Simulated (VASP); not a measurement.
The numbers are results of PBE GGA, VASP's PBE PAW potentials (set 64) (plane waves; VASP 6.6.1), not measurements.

VASP ran on this input.

### POSCAR
```
Ni
1.7414450
  0.0000000000   1.0000000000   0.9820637459
  0.9999414280   0.0000000000   0.9820637459
  0.9999414280   1.0000000000   0.0000000000
Ni
1
Direct
  0.0000000000   0.0000000000   0.0000000000
```

INCAR:
```
SYSTEM = Ni
PREC = Accurate; ENCUT = 400; LREAL = F
LASPH = T
EDIFF = 1E-6; NELM = 100; ALGO = Normal
LMAXMIX = 4
ISMEAR = 1; SIGMA = 0.1
GGA = PE
ISPIN = 2; MAGMOM = 0.16
ISIF = 2
LWAVE = F; LCHARG = F; LORBIT = 10
```

### KPOINTS
```
Automatic mesh
0
Gamma
16 16 16
0 0 0
```

POTCAR, in this order: Ni (PBE.64 set). Program: vasp_std.

### Question
Estimate the energy per atom (σ→0), cell moment, pressure, band gap (on the k-mesh).

### Answer

```
Property                                                     Value
------------------------  ----------------------------------------
energy per atom (σ→0)                               -5.455 eV/atom
cell moment                                                0.59 μB
band gap (on the k-mesh)  none (metal, semimetal or under 0.01 eV)
pressure                                                  9.73 GPa
```

OSZICAR:
```
...
DAV:   8    -0.545501682235E+01    0.17330E-01   -0.67030E-02 24235   0.280E+00    0.986E-01
DAV:   9    -0.545521800449E+01   -0.20118E-03   -0.11762E-03 28319   0.408E-01    0.497E-01
DAV:  10    -0.545535574213E+01   -0.13774E-03   -0.37999E-03 24781   0.727E-01    0.126E-01
DAV:  11    -0.545536337194E+01   -0.76298E-05   -0.24361E-05 27436   0.576E-02    0.266E-02
DAV:  12    -0.545536236180E+01    0.10101E-05   -0.37698E-06 20723   0.196E-02    0.296E-02
DAV:  13    -0.545536568712E+01   -0.33253E-05   -0.55976E-06 17226   0.296E-02    0.361E-03
DAV:  14    -0.545536554716E+01    0.13995E-06   -0.12721E-07 11476   0.477E-03
   1 F= -.54553655E+01 E0= -.54554331E+01  d E =0.202772E-03  mag=     0.5862
```

The compound is Ni in the fcc structure. The cell was not relaxed at this level, and its lattice is compressed and slightly strained away from cubic. The run is one of a series of settings (MAGMOM = 0.16 against the base run), some of them coarse on purpose.
